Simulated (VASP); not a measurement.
VASP ran on this input.

File KPOINTS:
```
Automatic mesh
0
Gamma
6 6 2
0 0 0
```

**INCAR**
```
! general
SYSTEM  = HgBr2
PREC    = Accurate
ENCUT   = 400
LREAL   = .FALSE.
LASPH   = .TRUE.

! electronic loop
EDIFF   = 1E-7
NELM    = 100
ALGO    = Normal
LMAXMIX = 6

! smearing
ISMEAR  = -5

! functional
GGA     = PE

! ions
ISIF    = 2

! output
LWAVE   = .FALSE.
LCHARG  = .TRUE.
LORBIT  = 11
NEDOS   = 601

! other
LEFG    = .TRUE.
```

POSCAR:
```
HgBr2
1.0
  2.5428659511  -3.4882807744   0.0000000000
  2.5428659511   3.4882807744   0.0000000000
  0.0000000000   0.0000000000  13.9874111751
Hg Br
2 4
Cart
  2.5428659511  -0.8503739530  11.6494181849
  2.5428659511   0.8503739530   4.6557125973
  2.5428659511  -1.0029514831   6.2996488897
  2.5428659511   1.0029514831  13.2933544772
  2.5428659511  -2.7228848684  10.0257552757
  2.5428659511   2.7228848684   3.0320496881
```

POTCAR, in this order: Hg Br (PBE.64 set). Program: vasp_std.

Question: Translate this PBE calculation to the unnamed code.

Answer: One equivalent input (not run):
Unnamed-code input:
```yaml
crystal:
  lattice:
    - [2.5428660, -3.4882808, 0.0000000]
    - [2.5428660, 3.4882808, 0.0000000]
    - [0.0000000, 0.0000000, 13.9874112]
  atoms:
    - { symbol: Hg, position: [0.6218901, 0.3781099, 0.8328502] }
    - { symbol: Hg, position: [0.3781099, 0.6218901, 0.3328502] }
    - { symbol: Br, position: [0.6437601, 0.3562399, 0.4503799] }
    - { symbol: Br, position: [0.3562399, 0.6437601, 0.9503799] }
    - { symbol: Br, position: [0.8902904, 0.1097096, 0.7167699] }
    - { symbol: Br, position: [0.1097096, 0.8902904, 0.2167699] }
kpoints:
  mp_grid: { grid: [6, 6, 2] }
hamiltonian:
  xc: pbe
  pseudopotentials: { kind: paw }
scf:
  occupations: { method: tetrahedron }
  max_iter: 100
output: { forces: true, stress: true, eigenvalues: true }
```
The two are equivalent in intent, not identical: each code has its own PAW files, so the cut-off isn't converted (ENCUT is set for VASP's; basis.ecutwfc is left out, and the unnamed code then takes the one that its files recommend); the unnamed code stops its SCF on the density residual and VASP on the energy change (EDIFF); the field gradients of LEFG aren't asked of the other code.

The compound is HgBr2 in the sg36 structure. It was relaxed first, which changed the volume by +27 %.
